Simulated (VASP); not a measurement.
Write the native input for VASP 6.6.1 that does the following.

- Task: single point
- Functional: PBE
- Dispersion: D3(BJ)
- Potentials or basis: VASP PAW PBE potentials, release 64 (Pd, Te)
- Cutoff: 520 eV
- k mesh: 12 × 12 × 1
- Occupations: gaussian, width 0.01 eV
- Spin: no spin polarisation
- Dipole correction: yes
- Further INCAR settings: ALGO = Fast; EDIFF = 1e-06; NBANDS = 18

The structure of Te2Pd lies in POSCAR:

```
Te2Pd
1.0
    3.9680000000      0.0000000000      0.0000000000
   -1.9840000000      3.4363888022      0.0000000000
    0.0000000000      0.0000000000     32.0000000000
Pd Te
1 2
Direct
    0.0000000000      0.0000000000      0.5000000000
    0.3333333333      0.6666666667      0.5415781250
    0.6666666667      0.3333333333      0.4584218750
```

The cell was built by a generator and needn't be a form met in nature.

The input as run:

INCAR

```
SYSTEM = Te2Pd
PREC     = Accurate       ! precision mode
ENCUT    = 520            ! plane-wave cutoff, eV
EDIFF    = 1E-6           ! SCF threshold, eV
ISMEAR   = 0              ! smearing method
SIGMA    = 0.01           ! smearing width, eV
LREAL    = .FALSE.        ! projectors in reciprocal space
LASPH    = .TRUE.         ! aspherical terms in the spheres
NELM     = 100            ! most SCF steps
ALGO     = Fast           ! electronic algorithm
ISIF     = 2              ! what is computed and relaxed
LWAVE    = .FALSE.        ! write WAVECAR
LCHARG   = .TRUE.         ! write CHGCAR
LDIPOL   = .TRUE.       
IDIPOL   = 3            
DIPOL    = 0.5 0.5 0.500
GGA      = PE             ! functional
IVDW     = 12             ! dispersion correction
LELF     = .TRUE.         ! ELF
LVHAR    = .TRUE.       
LVACPOTAV= .TRUE.       
NBANDS   = 18             ! bands
```

KPOINTS

```
Automatic mesh
0
G
  12 12 1
  0 0 0
```

Potentials or basis: VASP PAW PBE potentials, release 64 (Pd, Te).

Launch:

```console
$ cat potpaw_PBE.64/Pd/POTCAR potpaw_PBE.64/Te/POTCAR > POTCAR
$ mpirun -np 1 vasp_std > vasp.out
```

It gave:

```
Largest force                          : 0.686 eV/Å
Band gap on the k mesh                 : 0.36 eV, indirect (least direct gap 0.75 eV)
Dispersion energy per atom             : -0.335 eV
Ionisation potential of the upper face : 4.59 eV
```

Caveat: spin-orbit coupling is left out, which moves the levels of the heavy elements.

Run time: 2.4 min on 1 thread of Intel(R) Xeon(R) 6975P-C (Granite Rapids) (shared host), peak memory 0.6 GiB.
